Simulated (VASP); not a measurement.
A run of VASP 6.6.1 is set up as follows.

Contents of INCAR:

```
SYSTEM = AgB4
PREC = Accurate
ENCUT = 520
EDIFF = 1E-6
ISMEAR = 0
SIGMA = 0.1
LREAL = .False.
LASPH = .True.
NELM = 100
ALGO = Normal
ISIF = 2
LWAVE = .False.
LCHARG = .False.
LDIPOL = .True.
IDIPOL = 3
DIPOL = 0.5 0.5 0.299
GGA = PE
NBANDS = 20
```

Contents of KPOINTS:

```
Automatic mesh
0
Gamma
  12 12 1
  0 0 0
```

Contents of POSCAR:

```
AgB4
1.0
    2.9909601807     -0.0000000028      0.0000000000
   -1.4954800879      2.5902474996      0.0000000000
    0.0000000000      0.0000000000     30.1213112800
Ag B
1 4
Direct
    0.0000000000      0.0000000000      0.2987917729
    0.3333333333      0.6666666667      0.2346299940
    0.6666666667      0.3333333333      0.2346299940
    0.3333333333      0.6666666667      0.3629535518
    0.6666666667      0.3333333333      0.3629535518
```

Potentials or basis: VASP PAW PBE potentials, release 64 (Ag, B).

Command:

```sh
$ cat potpaw_PBE.64/Ag/POTCAR potpaw_PBE.64/B/POTCAR > POTCAR
$ mpirun -np 1 vasp_std > vasp.out
```

(1) Predict the band gap on the k mesh.

(2) Predict the largest force.

## Answers

(1) none (metal or under the smearing width).

(2) 0.093 eV/Å.

Time and hardware: the PBE single point behind this (5 atoms in its input) needed 61 s of wall time on one MPI rank of Intel Xeon 6975P-C (Granite Rapids). The host was shared with other jobs, which can slow a run.
